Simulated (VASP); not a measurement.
# A VASP study of Lu2PN (PBEsol + D4): structure first, properties next, part 3 of 4

Aim: relax Lu2PN, then compute properties on the relaxed cell. The cell is invented: it takes the structure of COD entry 9008846, GaP (space group 216 there), with some of its atoms replaced by other elements, volume scaled by an estimate. It may not be a known or stable phase.

VASP 6.6.1; PBEsol with D4, 4f electrons in the core; plane waves and PAW (Lu_3, P, N); invented cell.

Still holding for the runs below: The data set Lu_3 holds the 4f electrons frozen in the core, so no f bands or f moments appear.

So far, gap on the k-mesh (eV): step 2 (rough relaxation of the start cell) 0.966; step 3 (full relaxation (PBEsol + D4)) 0.944; step 4 (single point with fields (PBEsol + D4)) 0.944. The relaxed cell has a = 3.809, c = 20.010 Å (conventional setting).

### Step 5. Bands along the symmetry lines (PBEsol + D4)

Levels along the symmetry lines show where the bands peak and cross; KPOINTS_OPT computes them in the converged potential.

INCAR

```
SYSTEM = Lu2PN
PREC = Accurate
ENCUT = 520
EDIFF = 1E-06
NELM = 100
ISMEAR = 0
SIGMA = 0.05
LREAL = .FALSE.
ALGO = Normal
GGA = PS
IVDW = 13
NBANDS = 28
LORBIT = 11
LWAVE = .FALSE.
LCHARG = .FALSE.
KPAR = 2
```

POSCAR

```
Lu2PN
1.0
    1.9043254838      1.0994631537      6.6700154170
   -1.9043254838      1.0994631537      6.6700154170
    0.0000000000     -2.1989263075      6.6700154170
Lu P N
2 1 1
Direct
    0.5161020881      0.5161020881      0.5161020881
    0.9890594139      0.9890594139      0.9890594139
    0.1194085307      0.1194085307      0.1194085307
    0.6254299674      0.6254299674      0.6254299674
```

KPOINTS

```
Automatic mesh
0
Gamma
6 6 6
0 0 0
```

KPOINTS_OPT

```
Line mode
16
Line-mode
Reciprocal
  0.00000000   0.00000000   0.00000000 GAMMA
  0.50000000   0.00000000   0.00000000 L

  0.50000000   0.00000000   0.00000000 L
  0.50000000   0.18478075  -0.18478075 B1

  0.81521925   0.50000000   0.18478075 B
  0.50000000   0.50000000   0.50000000 Z

  0.50000000   0.50000000   0.50000000 Z
  0.00000000   0.00000000   0.00000000 GAMMA

  0.00000000   0.00000000   0.00000000 GAMMA
  0.34239038   0.00000000  -0.34239038 X

  0.65760962   0.34239038   0.00000000 Q
  0.50000000   0.50000000   0.00000000 F

  0.50000000   0.50000000   0.00000000 F
  0.65760962   0.65760962   0.18478075 P1

  0.65760962   0.65760962   0.18478075 P1
  0.50000000   0.50000000   0.50000000 Z

  0.50000000   0.00000000   0.00000000 L
  0.81521925   0.34239038   0.34239038 P
```

PAW data sets: Lu_3, P and N (PBE family, release 64).

The run is started by

```bash
> mpirun -np 2 vasp_std
```

Output:

```text
[... set-up lines as in an earlier step ...]
 entering main loop
       N       E                     dE             d eps       ncg     rms          rms(c)
DAV:   1     0.140675618584E+03    0.14068E+03   -0.11534E+04  3292   0.108E+03
DAV:   2    -0.194942877568E+02   -0.16017E+03   -0.14893E+03  3288   0.517E+02
DAV:   3    -0.327245821085E+02   -0.13230E+02   -0.12931E+02  3476   0.173E+02
DAV:   4    -0.329261588126E+02   -0.20158E+00   -0.20091E+00  3136   0.105E+01
DAV:   5    -0.329310757830E+02   -0.49170E-02   -0.49142E-02  3328   0.184E+00    0.360E+01
DAV:   6    -0.291491626484E+02    0.37819E+01   -0.17626E+01  3304   0.254E+01    0.256E+01
DAV:   7    -0.289203625605E+02    0.22880E+00   -0.17968E+00  3448   0.965E+00    0.132E+01
DAV:   8    -0.288687364002E+02    0.51626E-01   -0.53799E-01  2976   0.569E+00    0.109E+00
DAV:   9    -0.288595360858E+02    0.92003E-02   -0.61023E-02  3272   0.156E+00    0.711E-01
DAV:  10    -0.288594596900E+02    0.76396E-04   -0.85196E-03  3016   0.786E-01    0.286E-01
DAV:  11    -0.288594137125E+02    0.45977E-04   -0.63887E-04  3032   0.201E-01    0.950E-02
DAV:  12    -0.288594437269E+02   -0.30014E-04   -0.11221E-04  2968   0.942E-02    0.315E-02
DAV:  13    -0.288594416786E+02    0.20483E-05   -0.56322E-06  2736   0.337E-02    0.954E-03
DAV:  14    -0.288594423207E+02   -0.64208E-06   -0.26731E-06  1952   0.167E-02
   1 F= -.29443133E+02 E0= -.29443133E+02  d E =-.188451E-13
 Start KPOINTS_OPT (optional k-point list driver)
k-point batch [1-32\144]
       N       E                     dE             ncg
DAV:   1    -0.440791471765E+04   -0.27555E+05     3240
DAV:   2    -0.919084761213E+04   -0.47829E+04     3256
DAV:   3    -0.957464949469E+04   -0.38380E+03     3388
DAV:   4    -0.958259761330E+04   -0.79481E+01     3088
DAV:   5    -0.958281074818E+04   -0.21313E+00     3220
DAV:   6    -0.958282059461E+04   -0.98464E-02     3096
DAV:   7    -0.958282119392E+04   -0.59932E-03     2988
DAV:   8    -0.958282123680E+04   -0.42877E-04     2464
DAV:   9    -0.958282124120E+04   -0.44010E-05     1984
DAV:  10    -0.958282124164E+04   -0.44121E-06     1768
[...]
k-point batch [129-144\144]
       N       E                     dE             ncg
DAV:   1     0.648933631781E+04   -0.17057E+05     1648
DAV:   2     0.419570752680E+04   -0.22936E+04     1612
DAV:   3     0.401676762736E+04   -0.17894E+03     1700
DAV:   4     0.401362931095E+04   -0.31383E+01     1532
DAV:   5     0.401355284605E+04   -0.76465E-01     1656
DAV:   6     0.401355003854E+04   -0.28075E-02     1496
DAV:   7     0.401354980617E+04   -0.23237E-03     1504
DAV:   8     0.401354977977E+04   -0.26401E-04     1200
DAV:   9     0.401354977752E+04   -0.22516E-05      980
DAV:  10     0.401354977738E+04   -0.14007E-06      816
```

The job ended after 15 min (2 MPI ranks of AMD EPYC 7R43, shared host; peak memory 0.77 GiB; 31 min of CPU time).

OUTCAR, selected parts (step 5):

```text
   k-points           NKPTS =     32   k-points in BZ     NKDIM =     32   number of bands    NBANDS=     28

   NELECT =      28.0000    total number of electrons

 E-fermi :   2.7241

 k-point     1 :       0.0000    0.0000    0.0000
  band No.  band energies     occupation
    ...
     10       0.1082      2.00000
     11       0.1082      2.00000
     12       0.5631      2.00000
     13       2.2425      2.00000
     14       2.2425      2.00000
     15       3.4242      0.00000
     16       6.4007      0.00000
     17       6.6983      0.00000
     18       6.6983      0.00000
     19       7.2898      0.00000
    ...

  DFT-D4 for vdW energy calculation

  Edisp (eV):   -0.58369

  Total      -0.01730    -0.01730     0.00450     0.00000    -0.00000     0.00000
  in kB      -0.33082    -0.33082     0.08606     0.00000    -0.00000     0.00000
  external pressure =       -0.19 kB  Pullay stress =        0.00 kB

 POSITION                                       TOTAL-FORCE (eV/Angst)
 -----------------------------------------------------------------------------------
      0.00000     -0.00000     10.32723         0.000000     -0.000000      0.010470
      0.00000     -0.00000     19.79112         0.000000      0.000000     -0.005018
      0.00000     -0.00000      2.38937         0.000000     -0.000000      0.004079
      0.00000     -0.00000     12.51488         0.000000      0.000000     -0.009531
 -----------------------------------------------------------------------------------
    total drift:                               -0.000000      0.000017     -0.000134

  FREE ENERGIE OF THE ION-ELECTRON SYSTEM (eV)
  ---------------------------------------------------
  free  energy   TOTEN  =       -29.4431328518 eV

  energy  without entropy=      -29.4431328518  energy(sigma->0) =      -29.44313285

[... 8 parts as in an earlier step ...]

[... 8 further parts left out ...]
```

Spin-orbit coupling is off here; with elements this heavy it splits and shifts levels by tenths of an eV or more.

This step gave:

```
SCF cycles                        : 14
bands                             : 28
Fermi energy                      : 2.724 eV
pressure                          : -0.01919 GPa
least gap on mesh and path        : 0.9439 eV
least direct gap on mesh and path : 0.9501 eV
```

Electronic bands along the path, in eV, zero at the valence-band top; v1 is the highest filled band, c1 the lowest empty one:

| point | v4 | v3 | v2 | v1 | c1 | c2 | c3 | c4 |
| --- | --- | --- | --- | --- | --- | --- | --- | --- |
| Γ | -2.37 | -1.92 | -0.24 | -0.24 | 0.94 | 3.92 | 4.22 | 4.22 |
| 0.47 of the way | -2.06 | -1.77 | -1.34 | -0.09 | 1.54 | 2.93 | 3.50 | 4.05 |
| L | -1.85 | -1.67 | -1.41 | -0.08 | 1.82 | 1.83 | 3.60 | 4.51 |
| 0.53 of the way | -2.19 | -2.02 | -1.14 | -0.58 | 1.61 | 2.29 | 2.97 | 4.24 |
| B1 | -2.27 | -1.59 | -1.03 | -0.93 | 1.47 | 2.30 | 3.33 | 4.04 |
| jump to B | -2.27 | -1.59 | -1.03 | -0.93 | 1.47 | 2.30 | 3.33 | 4.04 |
| 0.47 of the way | -1.94 | -1.77 | -1.07 | -0.32 | 1.96 | 2.88 | 3.38 | 4.54 |
| Z | -2.34 | -2.34 | -0.17 | -0.17 | 3.12 | 3.64 | 3.64 | 3.83 |
| 0.47 of the way | -2.36 | -2.21 | -0.20 | -0.20 | 1.91 | 3.89 | 3.89 | 4.00 |
| Γ | -2.37 | -1.92 | -0.24 | -0.24 | 0.94 | 3.92 | 4.22 | 4.22 |
| 0.47 of the way | -1.95 | -1.79 | -1.45 | -0.18 | 1.32 | 2.93 | 3.54 | 4.12 |
| X | -2.38 | -1.65 | -1.03 | -0.91 | 1.46 | 2.32 | 3.26 | 3.99 |
| jump to Q | -2.38 | -1.65 | -1.03 | -0.91 | 1.46 | 2.32 | 3.26 | 3.99 |
| 0.47 of the way | -1.99 | -1.29 | -0.99 | -0.58 | 1.06 | 3.10 | 3.41 | 4.32 |
| F | -1.73 | -1.39 | -0.92 | 0.00 | 0.95 | 3.21 | 3.74 | 4.52 |
| 0.53 of the way | -1.73 | -1.44 | -0.95 | -0.01 | 0.98 | 3.18 | 3.70 | 4.55 |
| P1 | -1.72 | -1.54 | -1.01 | -0.03 | 1.06 | 3.02 | 3.71 | 4.62 |
| 0.47 of the way | -2.00 | -1.97 | -1.00 | -0.07 | 1.84 | 3.24 | 3.52 | 4.38 |
| Z | -2.34 | -2.34 | -0.17 | -0.17 | 3.12 | 3.64 | 3.64 | 3.83 |
| jump to L | -1.85 | -1.67 | -1.41 | -0.08 | 1.82 | 1.83 | 3.60 | 4.51 |
| 0.47 of the way | -1.77 | -1.68 | -1.28 | -0.07 | 1.37 | 2.39 | 3.63 | 4.56 |
| P | -1.72 | -1.54 | -1.01 | -0.03 | 1.06 | 3.02 | 3.71 | 4.62 |

Of the projections kept (Lu, P, N), the largest for each band there; the rest of the weight can lie on other orbitals:

| point | v4 | v3 | v2 | v1 | c1 | c2 | c3 | c4 |
| --- | --- | --- | --- | --- | --- | --- | --- | --- |
| Γ | N 0.54 | Lu 0.49 | Lu 0.56 | Lu 0.56 | Lu 0.69 | Lu 0.74 | Lu 0.96 | Lu 0.96 |
| L | N 0.48 | N 0.57 | Lu 0.54 | P 0.51 | Lu 0.94 | Lu 0.83 | Lu 0.76 | Lu 0.93 |
| B1 | Lu 0.49 | Lu 0.52 | Lu 0.50 | Lu 0.47 | Lu 0.87 | Lu 0.90 | Lu 0.76 | Lu 0.94 |
| B | Lu 0.49 | Lu 0.52 | Lu 0.50 | Lu 0.47 | Lu 0.87 | Lu 0.90 | Lu 0.76 | Lu 0.94 |
| Z | N 0.55 | N 0.55 | Lu 0.55 | Lu 0.55 | Lu 0.54 | Lu 0.94 | Lu 0.94 | Lu 0.61 |
| Γ | N 0.54 | Lu 0.49 | Lu 0.56 | Lu 0.56 | Lu 0.69 | Lu 0.74 | Lu 0.96 | Lu 0.96 |

The path finds the gap of the mesh within 0.02 eV, so the mesh comes close to both band edges.

### Step 6. Total and projected DOS (PBEsol + D4)

Here the states are counted by energy and projected on the atoms. The mesh is finer than in the run before.

INCAR: that of step 5 with these lines changed.

```diff
@@ -5,3 +5,3 @@
 NELM = 100
-ISMEAR = 0
+ISMEAR = -5
 SIGMA = 0.05
@@ -16 +16,2 @@
 KPAR = 2
+NEDOS = 2001
```

POSCAR is that of step 5.

KPOINTS

```
Automatic mesh
0
Gamma
9 9 9
0 0 0
```

The run is started by

```bash
> mpirun -np 2 vasp_std
```

Output:

```text
[... set-up lines as in an earlier step ...]
 entering main loop
       N       E                     dE             d eps       ncg     rms          rms(c)
DAV:   1     0.141724966081E+03    0.14172E+03   -0.11641E+04  8600   0.108E+03
DAV:   2    -0.189889550113E+02   -0.16071E+03   -0.14925E+03  8708   0.509E+02
DAV:   3    -0.326793863314E+02   -0.13690E+02   -0.13361E+02  9124   0.174E+02
DAV:   4    -0.329252783315E+02   -0.24589E+00   -0.24489E+00  8352   0.117E+01
DAV:   5    -0.329314824481E+02   -0.62041E-02   -0.61999E-02  8640   0.198E+00    0.360E+01
DAV:   6    -0.291510161717E+02    0.37805E+01   -0.17680E+01  8816   0.254E+01    0.256E+01
DAV:   7    -0.289216662961E+02    0.22935E+00   -0.17871E+00  9176   0.959E+00    0.132E+01
DAV:   8    -0.288699358003E+02    0.51730E-01   -0.53921E-01  7976   0.570E+00    0.108E+00
DAV:   9    -0.288608032109E+02    0.91326E-02   -0.61672E-02  8704   0.155E+00    0.701E-01
DAV:  10    -0.288607226133E+02    0.80598E-04   -0.85232E-03  8000   0.790E-01    0.288E-01
DAV:  11    -0.288606785423E+02    0.44071E-04   -0.62613E-04  8144   0.195E-01    0.949E-02
DAV:  12    -0.288607069324E+02   -0.28390E-04   -0.11020E-04  7844   0.876E-02    0.300E-02
DAV:  13    -0.288607051370E+02    0.17954E-05   -0.48370E-06  7016   0.305E-02    0.950E-03
DAV:  14    -0.288607057882E+02   -0.65123E-06   -0.26733E-06  5300   0.166E-02
   1 F= -.29444396E+02 E0= -.29444396E+02  d E =0.000000E+00
```

The job ended after 11 min (2 MPI ranks; peak memory 0.97 GiB; 21 min of CPU time).

From OUTCAR (step 6):

```text
   k-points           NKPTS =     85   k-points in BZ     NKDIM =     85   number of bands    NBANDS=     28

   NELECT =      28.0000    total number of electrons

 E-fermi :   2.4898

 k-point     1 :       0.0000    0.0000    0.0000
  band No.  band energies     occupation
    ...
     10       0.1092      2.00000
     11       0.1092      2.00000
     12       0.5633      2.00000
     13       2.2407      2.00000
     14       2.2407      2.00000
     15       3.4243      0.00000
     16       6.4009      0.00000
     17       6.6973      0.00000
     18       6.6973      0.00000
     19       7.2904      0.00000
    ...

  DFT-D4 for vdW energy calculation

  Edisp (eV):   -0.58369

  Total      -0.02639    -0.02639     0.01500     0.00000    -0.00000    -0.00000
  in kB      -0.50464    -0.50464     0.28685     0.00000    -0.00000    -0.00000
  external pressure =       -0.24 kB  Pullay stress =        0.00 kB

 POSITION                                       TOTAL-FORCE (eV/Angst)
 -----------------------------------------------------------------------------------
      0.00000     -0.00000     10.32723         0.000000     -0.000000      0.016897
      0.00000     -0.00000     19.79112         0.000000      0.000000     -0.007860
      0.00000     -0.00000      2.38937         0.000000     -0.000000      0.000456
      0.00000     -0.00000     12.51488         0.000000      0.000000     -0.009493
 -----------------------------------------------------------------------------------
    total drift:                               -0.000000      0.000017      0.000222

  FREE ENERGIE OF THE ION-ELECTRON SYSTEM (eV)
  ---------------------------------------------------
  free  energy   TOTEN  =       -29.4443963193 eV

  energy  without entropy=      -29.4443963193  energy(sigma->0) =      -29.44439632

[... 6 parts as in an earlier step ...]

[... 10 further parts left out ...]
```

Numbers from this step:

* irreducible k-points: 85
* Fermi energy: 2.490 eV
* pressure: -0.02408 GPa
* valence top at k: 0.4444, 0.4444, 0
* least direct gap at k: 0.4444, 0.4444, 0
* gap on the k-mesh: 0.9502 eV
* least direct gap on the k-mesh: 0.9684 eV

The density of states has structure finer than the step of the table below, so its rows give means over 1 eV, whole bins alone (the curve runs from -12.0 to 6.24 eV). Peaks (eV: height): total -2.6: 7.05, -2.0: 7.96, -0.1: 8.58, 4.8: 6.11; Lu d 3.4: 2.45, 4.2: 2.78, 4.8: 3.61, 5.4: 2.51; N p -3.3: 1.10, -2.6: 1.55, -2.0: 2.49, -1.1: 0.804; P p -2.6: 0.570, -1.1: 1.16, -0.1: 2.71; Lu p -2.6: 0.541, -2.0: 0.861, -1.1: 0.793, -0.1: 0.729.

States under -12.0 eV and over 6.2 eV are left out. Table of density of states by energy, zero at the valence-band top; means over each step; 7 of 8 lines; values in states/eV/cell:

| energy (eV) | total | Lu d | N p | P p | Lu p | Lu s | P s |
| --- | --- | --- | --- | --- | --- | --- | --- |
| -10 | 0 | 0 | 0 | 0 | 0 | 0 | 0 |
| -9 | 0.812 | 0.0295 | 8.2e-4 | 0.00101 | 0.0560 | 0.0623 | 0.382 |
| -8 | 1.19 | 0.0804 | 6.6e-4 | 7.4e-4 | 0.0959 | 0.0351 | 0.610 |
| -7 | 0 | 0 | 0 | 0 | 0 | 0 | 0 |
| -6 | 0 | 0 | 0 | 0 | 0 | 0 | 0 |
| -5 | 0 | 0 | 0 | 0 | 0 | 0 | 0 |
| -4 | 0.0493 | 0.00719 | 0.0112 | 0.00251 | 0.00156 | 0.00763 | 7.2e-5 |
| -3 | 3.65 | 0.475 | 0.815 | 0.242 | 0.253 | 0.493 | 0.0222 |
| -2 | 3.98 | 0.830 | 1.17 | 0.305 | 0.404 | 0.107 | 0.00639 |
| -1 | 2.62 | 0.487 | 0.346 | 0.542 | 0.344 | 0.0503 | 0.00856 |
| 0 | 1.69 | 0.368 | 0.0576 | 0.513 | 0.173 | 0.00947 | 5.7e-4 |
| 1 | 1.15 | 0.436 | 0.0358 | 0.0348 | 0.144 | 0.0207 | 0.00344 |
| 2 | 1.09 | 0.415 | 0.0324 | 0.0556 | 0.111 | 0.0302 | 0.00455 |
| 3 | 2.78 | 1.20 | 0.173 | 0.0973 | 0.226 | 0.0643 | 0.0102 |
| 4 | 2.96 | 1.57 | 0.158 | 0.0569 | 0.176 | 0.0497 | 0.0123 |
| 5 | 3.50 | 2.09 | 0.118 | 0.0666 | 0.200 | 0.0982 | 0.0145 |

The gap on this mesh is 0.95 eV. In the top eV of the valence band the largest shares in the PAW spheres are P p 28 %, Lu d 21 % and Lu p 11 %; in the lowest eV of the conduction band, Lu d 37 % and Lu p 12 %. The rest lies in smaller channels or between the spheres.

[end of part 3 of 4]

[Lines on the potential files, build, host, timing and source positions are cut from VASP's logs without a mark.]

[Logs are printed without paths, hosts, clocks, repeated set-up lines and the standing remarks that a program may print on its own settings, such as how far it seeks lower states.]

[Hosts, paths, dates, database ids (printed as entryN), source tags and the programs' standing remarks are cut or masked in the printed files.]

[A measured line is paired with the nearest computed mode of its activity, which favours agreement.]

[In band tables of VASP the shares of atoms and orbitals are scaled to a sum of 1 inside the atoms' spheres.]
